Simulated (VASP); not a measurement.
```
Te
1.0
    2.26716    -3.84830     0.00000
    2.26716     3.84830     0.00000
    0.00000     0.00000     5.83747
Te
3
Direct
  0.00000   0.26630   0.66667
  0.73370   0.73370   0.00000
  0.26630   0.00000   0.33333
```

Calculation: PBE GGA, VASP's PBE PAW potentials (set 64) (plane waves; VASP 6.6.1). Numerical set-up: 480 eV cut-off, 6×6×4 Γ-centred mesh, Gaussian smearing of 0.050 eV, potentials Te.

Q: Give the force on each atom (eV/Å).

A: 
| atom | Fx | Fy | Fz |
|---|---|---|---|
| Te1 | 0.098 | 0.265 | 0.059 |
| Te2 | -0.196 | 0.000 | 0.000 |
| Te3 | 0.098 | -0.265 | -0.059 |

Q: Give the stress tensor in GPa (positive for a compressed cell).

A: 
```
1.32  0.00  0.00
0.00  2.13  0.54
0.00  0.54  2.81
```
The pressure is its mean diagonal, 2.09 GPa.

The compound is Te in the trig structure. This cell was strained or had an atom moved on purpose.
